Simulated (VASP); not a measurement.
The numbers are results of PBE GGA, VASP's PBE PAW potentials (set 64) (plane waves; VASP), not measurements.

Input for VASP

### INCAR
```
# general
SYSTEM  = Ir
PREC    = Accurate
ENCUT   = 300   # plane-wave cut-off (eV)
LREAL   = .FALSE.   # projection in real space or not
LASPH   = .TRUE.   # aspherical one-centre terms

# electronic loop
EDIFF   = 1E-6   # SCF stop (eV)
NELM    = 100
ALGO    = Normal
LMAXMIX = 6   # l cut-off of mixed one-centre charges

# smearing
ISMEAR  = -1   # Fermi-Dirac
SIGMA   = 0.1   # width (eV)

# functional
GGA     = PE   # PBE

# ions
ISIF    = 2   # forces and stress, cell fixed

# output
LWAVE   = .FALSE.
LCHARG  = .FALSE.
```

KPOINTS:
```
K-points
0
gamma
  10 10 10
```

File POSCAR:
```
Ir
1
    0.0000000000     1.9200000000     1.9200000000
    1.9200000000     0.0000000000     1.9200000000
    1.9200000000     1.9200000000     0.0000000000
Ir
1
Direct
  0.0000000000   0.0000000000   0.0000000000
```

POTCAR, in this order: Ir (PBE.64 set). Program: vasp_std.

What VASP printed:

OUTCAR:
```
 ion  position               nearest neighbor table
   1  0.000  0.000  0.000-
  LATTYP: Found a face centered cubic cell.
 ALAT       =     3.8400000000
 Subroutine PRICEL returns:
 Original cell was already a primitive cell.
 Subroutine GETGRP returns: Found 48 space group operations
The static configuration has the point symmetry O_h .
The dynamic configuration has the point symmetry O_h .
 Subroutine INISYM returns: Found 48 space group operations
 Subroutine IBZKPT returns following result:
 Found     47 irreducible k-points:

 Following reciprocal coordinates:
            Coordinates               Weight
  0.000000  0.000000  0.000000      1.000000
  0.100000  0.000000  0.000000      8.000000
  0.200000  0.000000  0.000000      8.000000
  0.300000  0.000000  0.000000      8.000000
  0.400000  0.000000  0.000000      8.000000
  0.500000  0.000000  0.000000      4.000000
  0.100000  0.100000  0.000000      6.000000
  0.200000  0.100000  0.000000     24.000000
  0.300000  0.100000  0.000000     24.000000
  0.400000  0.100000  0.000000     24.000000
...
```

OSZICAR:
```
       N       E                     dE             d eps       ncg     rms          rms(c)
DAV:   1     0.170634136925E+02    0.17063E+02   -0.33746E+03   960   0.636E+02
DAV:   2    -0.910320953838E+01   -0.26167E+02   -0.24258E+02   768   0.149E+02
DAV:   3    -0.940863045745E+01   -0.30542E+00   -0.30513E+00  1088   0.204E+01
DAV:   4    -0.941012117012E+01   -0.14907E-02   -0.14904E-02   928   0.958E-01
DAV:   5    -0.941013888693E+01   -0.17717E-04   -0.17718E-04  1120   0.742E-02    0.151E+01
DAV:   6    -0.895710941435E+01    0.45303E+00   -0.92316E-01   840   0.132E+01    0.637E+00
DAV:   7    -0.886793295109E+01    0.89176E-01   -0.31584E-01   936   0.726E+00    0.154E+00
DAV:   8    -0.886224297332E+01    0.56900E-02   -0.22826E-03   880   0.727E-01    0.427E-01
DAV:   9    -0.886160000087E+01    0.64297E-03   -0.68321E-04   976   0.422E-01    0.139E-02
DAV:  10    -0.886160653973E+01   -0.65389E-05   -0.42598E-06  1024   0.182E-02    0.435E-03
DAV:  11    -0.886160655903E+01   -0.19296E-07   -0.58246E-08   536   0.252E-03
   1 F= -.88616066E+01 E0= -.88453916E+01  d E =-.324300E-01
```

### OUTCAR
```
------------------------ aborting loop because EDIFF is reached ----------------------------------------
  FORCE on cell =-STRESS in cart. coord.  units (eV):
  Direction    XX          YY          ZZ          XY          YZ          ZX
  --------------------------------------------------------------------------------------
  Total        0.7743397      0.7743397      0.7743397      0.0000000      0.0000000      0.0000000
  in kB       87.6412263     87.6412263     87.6412263      0.0000000      0.0000000      0.0000000
  external PRESSURE =      87.6412263 kB  Pullay stress =       0.0000000 kB
  volume of cell :       14.16
      direct lattice vectors                 reciprocal lattice vectors
     0.000000000  1.920000000  1.920000000    -0.260416667  0.260416667  0.260416667
     1.920000000  0.000000000  1.920000000     0.260416667 -0.260416667  0.260416667
     1.920000000  1.920000000  0.000000000     0.260416667  0.260416667 -0.260416667
 POSITION                                       TOTAL-FORCE (eV/Angst)
 -----------------------------------------------------------------------------------
      0.00000      0.00000      0.00000        -0.000000     -0.000000      0.000000
 -----------------------------------------------------------------------------------
    total drift:                               -0.000000      0.000000      0.000000
  FREE ENERGIE OF THE ION-ELECTRON SYSTEM (eV)
  ---------------------------------------------------
  free  energy   TOTEN  =        -8.8616065590 eV

  energy  without entropy=       -8.8291765944  energy(sigma->0) =       -8.84539158
```
(Selected blocks of OUTCAR.)

**OUTCAR**
```
 val. band max:       10.3852912444   @ k =   0.5000   0.4000   0.1000

 cond. band min:      10.4615652622   @ k =  -0.3000   0.3000   0.1000


 Fermi energy:        10.4580690371

 k-point     1 :       0.0000    0.0000    0.0000
  band No.  band energies     occupation
      1      -0.7185      2.00000
      2       6.5158      2.00000
      3       6.5158      2.00000
      4       6.5158      2.00000
      5       9.2056      1.99999
      6       9.2056      1.99999
      7      24.7176      0.00000
      8      30.3062      0.00000

 k-point     2 :       0.1000    0.0000    0.0000
  band No.  band energies     occupation
      1      -0.2814      2.00000
      2       6.2958      2.00000
      3       6.6968      2.00000
      4       6.6968      2.00000
      5       9.0984      2.00000
      6       9.0984      2.00000
      7      25.4544      0.00000
      8      28.4113      0.00000

 k-point     3 :       0.2000    0.0000    0.0000
  band No.  band energies     occupation
      1       0.8561      2.00000
      2       5.9553      2.00000
      3       6.9729      2.00000
      4       6.9729      2.00000
      5       9.1156      2.00000
      6       9.1156      2.00000
      7      25.5627      0.00000
      8      27.0076      0.00000

 k-point     4 :       0.3000    0.0000    0.0000
  band No.  band energies     occupation
      1       1.9735      2.00000
      2       6.4058      2.00000
      3       6.8406      2.00000
      4       6.8406      2.00000
      5       9.8325      1.99617
      6       9.8325      1.99617
      7      22.7230      0.00000
      8      26.5217      0.00000

 k-point     5 :       0.4000    0.0000    0.0000
  band No.  band energies     occupation
      1       2.3016      2.00000
      2       6.5423      2.00000
      3       6.5423      2.00000
      4       8.2461      2.00000
      5      10.8300      0.04736
      6      10.8300      0.04736
      7      19.5217      0.00000
...
```

At this cut-off the stress carries a Pulay error, which pulls relaxed volumes low. Unless said otherwise, spin-orbit coupling is left out, though it shifts the bands of the heavy elements here.

The structure is a typed Ir crystal (Fm-3m). The cell was not relaxed at this level.
